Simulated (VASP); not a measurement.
These are LDA (Ceperley-Alder, Perdew-Zunger), VASP's LDA PAW potentials (set 64) (plane waves; VASP) values and carry that method's errors.

A VASP calculation is set up with these files.

INCAR:
```
SYSTEM = YGa2
PREC = Accurate
ENCUT = 530
EDIFF = 1E-7
NELM = 100
ALGO = Normal
LREAL = .FALSE.
LASPH = .TRUE.
ISMEAR = 1
SIGMA = 0.1
LMAXMIX = 4
LWAVE = .FALSE.
LCHARG = .FALSE.
IBRION = 6
ISIF = 3
NFREE = 2
POTIM = 0.015
NSW = 1
```

File KPOINTS:
```
Automatic mesh
0
Gamma
8 8 7
0 0 0
```

File POSCAR:
```
YGa2
8.2275530
  0.4999999993   0.0000000000   0.0000000000
 -0.2499999996   0.4330126869   0.0000000000
  0.0000000000   0.0000000000   0.4854331872
Ga Y
2 1
Cartesian
 -0.0000002500   0.2886752689   0.2427165936
  0.2500002496   0.1443374180   0.2427165936
  0.0000000000   0.0000000000   0.4854331872
```

POTCAR, in this order: Ga_d Y_sv (LDA.64 set). Program: vasp_std.

What VASP printed:

### OUTCAR
```
 ion  position               nearest neighbor table
   1  0.333  0.667  0.500-   2 2.38   2 2.38   2 2.38   3 3.10   3 3.10   3 3.10   3 3.10   3 3.10
                             3 3.10
   2  0.667  0.333  0.500-   1 2.38   1 2.38   1 2.38   3 3.10   3 3.10   3 3.10   3 3.10   3 3.10
                             3 3.10
   3  0.000  0.000  0.000-   1 3.10   2 3.10   1 3.10   2 3.10   1 3.10   1 3.10   2 3.10   2 3.10
                             2 3.10   2 3.10   1 3.10   1 3.10
  LATTYP: Found a hexagonal cell.
 ALAT       =     4.1137764940
 C/A-ratio  =     0.9708663759
 Subroutine PRICEL returns:
 Original cell was already a primitive cell.
 Subroutine GETGRP returns: Found 24 space group operations
The static configuration has the point symmetry D_6h.
The dynamic configuration has the point symmetry D_6h.
 Subroutine INISYM returns: Found 24 space group operations
 Subroutine IBZKPT returns following result:
 Found     40 irreducible k-points:

 Following reciprocal coordinates:
            Coordinates               Weight
  0.000000  0.000000  0.000000      1.000000
  0.125000  0.000000  0.000000      6.000000
  0.250000  0.000000  0.000000      6.000000
  0.375000  0.000000  0.000000      6.000000
  0.500000  0.000000  0.000000      3.000000
  0.125000  0.125000  0.000000      6.000000
  0.250000  0.125000  0.000000     12.000000
  0.375000  0.125000  0.000000     12.000000
  0.250000  0.250000  0.000000      6.000000
  0.375000  0.250000  0.000000      6.000000
  0.000000  0.000000  0.142857      2.000000
  0.125000  0.000000  0.142857     12.000000
  0.250000  0.000000  0.142857     12.000000
  0.375000  0.000000  0.142857     12.000000
  0.500000  0.000000  0.142857      6.000000
  0.125000  0.125000  0.142857     12.000000
  0.250000  0.125000  0.142857     24.000000
  0.375000  0.125000  0.142857     24.000000
  0.250000  0.250000  0.142857     12.000000
...
```

**OUTCAR**
```


   1 f  =    8.441733 THz    53.040973 2PiTHz  281.585902 cm-1    34.912187 meV

   2 f  =    8.441733 THz    53.040971 2PiTHz  281.585893 cm-1    34.912185 meV

   3 f  =    4.897809 THz    30.773845 2PiTHz  163.373339 cm-1    20.255703 meV

   4 f  =    4.812219 THz    30.236066 2PiTHz  160.518360 cm-1    19.901731 meV

   5 f  =    4.812219 THz    30.236065 2PiTHz  160.518355 cm-1    19.901731 meV

   6 f/i=    0.000998 THz     0.006270 2PiTHz    0.033286 cm-1     0.004127 meV

   7 f/i=    0.000998 THz     0.006270 2PiTHz    0.033286 cm-1     0.004127 meV

   8 f/i=    0.012155 THz     0.076372 2PiTHz    0.405448 cm-1     0.050269 meV

   9 f/i=    1.115103 THz     7.006401 2PiTHz   37.195844 cm-1     4.611695 meV

 ELASTIC MODULI CONTR FROM IONIC RELAXATION (kBar)
 Direction    XX          YY          ZZ          XY          YZ          ZX
 --------------------------------------------------------------------------------
 XX        -135.1021    135.1021      0.0000      0.0000     -0.0000      0.0000
 YY         135.1021   -135.1021      0.0000     -0.0000      0.0000      0.0000
 ZZ           0.0000      0.0000      0.0000      0.0000      0.0000      0.0000
 XY           0.0000     -0.0000      0.0000   -135.1021     -0.0000      0.0000
 YZ          -0.0000      0.0000      0.0000     -0.0000      0.0000      0.0000
 ZX           0.0000      0.0000      0.0000      0.0000      0.0000      0.0000
 --------------------------------------------------------------------------------

 TOTAL ELASTIC MODULI (kBar)
 Direction    XX          YY          ZZ          XY          YZ          ZX
 --------------------------------------------------------------------------------
 XX        2072.9618    659.8968    506.7865      0.0000     -0.0000     -0.0000
 YY         659.8968   2072.9615    506.7865     -0.0000     -0.0000      0.0000
 ZZ         506.7865    506.7865   1020.2501      0.0000      0.0000      0.0000
 XY           0.0000     -0.0000      0.0000    706.5324     -0.0000      0.0000
 YZ          -0.0000     -0.0000      0.0000     -0.0000    630.8134      0.0000
 ZX           0.0000     -0.0000      0.0000      0.0000      0.0000    630.8134
 --------------------------------------------------------------------------------
```
(Selected blocks of OUTCAR.)

Finite-difference elastic constants of metals are sensitive to mesh and smearing; shear constants can be off by tens of GPa.

The structure comes from a measured YGa2 entry (P6/mmm) of the Crystallography Open Database, whose conditions weren't checked. It was relaxed first, which changed the volume by -8 %. The electron count is odd and the run is not spin-polarised, which forces a metal.
